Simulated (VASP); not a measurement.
A periodic (001) film of GaN (zinc blende) under biaxial in-plane strain, normal axis and ions relaxed with PBEsol. Gaps from PBEsol in VASP (PAW), over mesh and path in the film cell's folded zone.

```tsv
strain (%)	gap (eV)
-1	1.759
+0	1.728
+1	1.606
```

Take the slope on the side of compression and predict the gap at -3 %.

The slope is -0.031 eV per cent, which gives 1.728 + (-0.031)(-3) = 1.82 eV. The run gave 1.81 eV, -0.01 eV from the line.

The compound is GaN in the zinc blende structure, a metastable form; wurtzite is the usual one.
